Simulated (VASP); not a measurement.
Input of a VASP 6.6.1 run:

Contents of INCAR:

```
SYSTEM = AlRh
PREC     = Accurate       ! precision mode
ENCUT    = 520            ! plane-wave cutoff, eV
EDIFF    = 1E-7           ! SCF threshold, eV
ISMEAR   = 1              ! smearing method
SIGMA    = 0.1            ! smearing width, eV
LREAL    = .FALSE.        ! projectors in reciprocal space
LASPH    = .TRUE.         ! aspherical terms in the spheres
NELM     = 120            ! most SCF steps
ALGO     = Normal         ! electronic algorithm
ISIF     = 2              ! what is computed and relaxed
LWAVE    = .FALSE.        ! write WAVECAR
LCHARG   = .FALSE.        ! write CHGCAR
LDIPOL   = .TRUE.       
IDIPOL   = 3            
DIPOL    = 0.5 0.5 0.500
GGA      = PS             ! functional
IBRION   = 2              ! ionic algorithm
NSW      = 90             ! ionic steps
EDIFFG   = -0.01          ! ionic threshold
KPAR     = 2
```

File KPOINTS:

```
Automatic mesh
0
G
  13 9 1
  0 0 0
```

File POSCAR:

```
AlRh
1.0
    2.9600000000      0.0000000000      0.0000000000
    0.0000000000      4.1860721000      0.0000000000
    0.0000000000      0.0000000000     20.2791000000
Rh Al
4 4
Direct
    0.0000000000      0.0000000000      0.3451829700
    0.0000000000      0.5000000000      0.4483926800
    0.0000000000      0.0000000000      0.5516073200
    0.0000000000      0.5000000000      0.6548170300
    0.5000000000      0.5000000000      0.3451829700
    0.5000000000      0.0000000000      0.4483926800
    0.5000000000      0.5000000000      0.5516073200
    0.5000000000      0.0000000000      0.6548170300
```

Potentials or basis: VASP PAW PBE potentials, release 64 (Rh_pv, Al).

Launch:

```console
$ cat potpaw_PBE.64/Rh_pv/POTCAR potpaw_PBE.64/Al/POTCAR > POTCAR
$ mpirun -np 2 vasp_std > vasp.out
```

Q: What does it give for the energy gained by relaxing?

A: 14.5 meV/atom.

Q: Estimate the band gap on the k mesh.

A: None (metal or under the smearing width).

The path:
```csv
step,energy change (eV),largest force (eV/Å),pressure (GPa)
1,0.0000,0.7698,-1.73
2,-0.0949,0.2834,-1.60
3,-0.1093,0.1521,-1.48
4,-0.1093,0.1675,-1.47
5,-0.1129,0.0741,-1.54
6,-0.1132,0.0927,-1.57
7,-0.1146,0.0630,-1.60
8,-0.1158,0.0133,-1.66
9,-0.1158,0.0164,-1.66
10,-0.1158,0.0087,-1.69
```

Caveat: the PAW data sets were made with another functional, which shifts forces and pressure a little.

The PBEsol relaxation behind this (8 atoms in its input) took 9.9 min of wall time on 2 MPI ranks of Intel Xeon 6975P-C (Granite Rapids). The host was shared with other jobs, which can slow a run.
